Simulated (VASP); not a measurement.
These are PBEsol GGA, VASP's PBE PAW potentials (set 64) (plane waves; VASP 6.6.1) values and carry that method's errors.

VASP ran on this input.

KPOINTS:
```
Automatic mesh
0
Gamma
17 17 17
0 0 0
```

### POSCAR
```
Ag
1
    0.0000000000     2.0227325839     2.0227325839
    2.0227325839     0.0000000000     2.0227325839
    2.0227325839     2.0227325839    -0.0000000000
Ag
1
Direct
  1.0000000000   1.0000000000   1.0000000000
```

### INCAR
```
SYSTEM=Ag
PREC=Accurate; ENCUT=400; LREAL=F
LASPH=T
EDIFF=1E-7; NELM=100; ALGO=Normal
LMAXMIX=4
ISMEAR=-5
GGA=PS
ISIF=2
LWAVE=F; LCHARG=T; LORBIT=11
NEDOS=601
```

POTCAR, in this order: Ag (PBE.64 set). Program: vasp_std.

The resulting files:

### OSZICAR
```
       N       E                     dE             d eps       ncg     rms          rms(c)
DAV:   1     0.330544489544E+02    0.33054E+02   -0.49108E+03  3282   0.882E+02
DAV:   2    -0.340464681865E+01   -0.36459E+02   -0.34536E+02  3040   0.178E+02
DAV:   3    -0.367024876011E+01   -0.26560E+00   -0.26554E+00  3425   0.182E+01
DAV:   4    -0.367072778213E+01   -0.47902E-03   -0.47908E-03  3374   0.747E-01
DAV:   5    -0.367073078821E+01   -0.30061E-05   -0.30063E-05  3292   0.531E-02    0.599E+00
DAV:   6    -0.332430086671E+01    0.34643E+00   -0.16517E+00  3017   0.139E+01    0.355E+00
DAV:   7    -0.331299223934E+01    0.11309E-01   -0.13419E-02  3217   0.122E+00    0.199E+00
DAV:   8    -0.330866993731E+01    0.43223E-02   -0.74384E-04  3013   0.243E-01    0.889E-02
DAV:   9    -0.330867802574E+01   -0.80884E-05   -0.95270E-06  3382   0.284E-02    0.118E-02
DAV:  10    -0.330868188247E+01   -0.38567E-05   -0.19377E-06  3247   0.148E-02    0.695E-03
DAV:  11    -0.330868159345E+01    0.28902E-06   -0.81950E-08  2051   0.314E-03    0.264E-04
DAV:  12    -0.330868157144E+01    0.22009E-07   -0.42616E-09  1534   0.709E-04
   1 F= -.33086816E+01 E0= -.33086816E+01  d E =0.000000E+00
```

File OUTCAR:
```
------------------------ aborting loop because EDIFF is reached ----------------------------------------
  FORCE on cell =-STRESS in cart. coord.  units (eV):
  Direction    XX          YY          ZZ          XY          YZ          ZX
  --------------------------------------------------------------------------------------
  Total        0.0165563      0.0165563      0.0165563      0.0000000      0.0000000      0.0000000
  in kB        1.6026135      1.6026135      1.6026135      0.0000000      0.0000000      0.0000000
  external PRESSURE =       1.6026135 kB  Pullay stress =       0.0000000 kB
  volume of cell :       16.55
      direct lattice vectors                 reciprocal lattice vectors
     0.000000000  2.022732584  2.022732584    -0.247190362  0.247190362  0.247190362
     2.022732584  0.000000000  2.022732584     0.247190362 -0.247190362  0.247190362
     2.022732584  2.022732584  0.000000000     0.247190362  0.247190362 -0.247190362
 POSITION                                       TOTAL-FORCE (eV/Angst)
 -----------------------------------------------------------------------------------
      0.00000      0.00000      0.00000         0.000000     -0.000000      0.000000
 -----------------------------------------------------------------------------------
    total drift:                               -0.000000     -0.000000     -0.000000
  FREE ENERGIE OF THE ION-ELECTRON SYSTEM (eV)
  ---------------------------------------------------
  free  energy   TOTEN  =        -3.3086815714 eV

  energy  without entropy=       -3.3086815714  energy(sigma->0) =       -3.30868157

 total charge

# of ion       s       p       d       tot
------------------------------------------
    1        0.426   0.322   9.147   9.896
```
(Selected blocks of OUTCAR.)

File OUTCAR:
```
 val. band max:        8.5921289653   @ k =   0.4706   0.1765   0.0000

 cond. band min:       8.6981405742   @ k =  -0.4118   0.1176   0.0000


 Fermi energy:         8.6868321944

 k-point     1 :       0.0000    0.0000    0.0000
  band No.  band energies     occupation
      1       0.5974      2.00000
      2       3.7687      2.00000
      3       3.7687      2.00000
      4       3.7687      2.00000
      5       4.8720      2.00000
      6       4.8720      2.00000
      7      24.6979      0.00000
      8      28.4460      0.00000
      9      28.4460      0.00000

 k-point     2 :       0.0588    0.0000    0.0000
  band No.  band energies     occupation
      1       0.7085      2.00000
      2       3.7414      2.00000
      3       3.8006      2.00000
      4       3.8006      2.00000
      5       4.8592      2.00000
      6       4.8592      2.00000
      7      24.7335      0.00000
      8      27.5211      0.00000
      9      28.5028      0.00000

 k-point     3 :       0.1176    0.0000    0.0000
  band No.  band energies     occupation
      1       1.0280      2.00000
      2       3.6792      2.00000
      3       3.8818      2.00000
      4       3.8818      2.00000
      5       4.8359      2.00000
      6       4.8359      2.00000
      7      24.4701      0.00000
      8      26.0268      0.00000
      9      28.6432      0.00000

 k-point     4 :       0.1765    0.0000    0.0000
  band No.  band energies     occupation
      1       1.4983      2.00000
      2       3.6555      2.00000
      3       3.9653      2.00000
      4       3.9653      2.00000
      5       4.8486      2.00000
      6       4.8486      2.00000
      7      22.7905      0.00000
      8      25.6241      0.00000
      9      28.7685      0.00000

 k-point     5 :       0.2353    0.0000    0.0000
  band No.  band energies     occupation
      1       1.9543      2.00000
      2       3.8530      2.00000
      3       3.9879      2.00000
...
```

For a metal the tetrahedron method with Blöchl corrections gives inexact stress and forces.

Silver is a metal: the "val. band max" and "cond. band min" above are only the highest filled and lowest empty levels on this k-mesh, and the space between them is no band gap.

The crystal is Ag in the fcc structure. It was relaxed first.
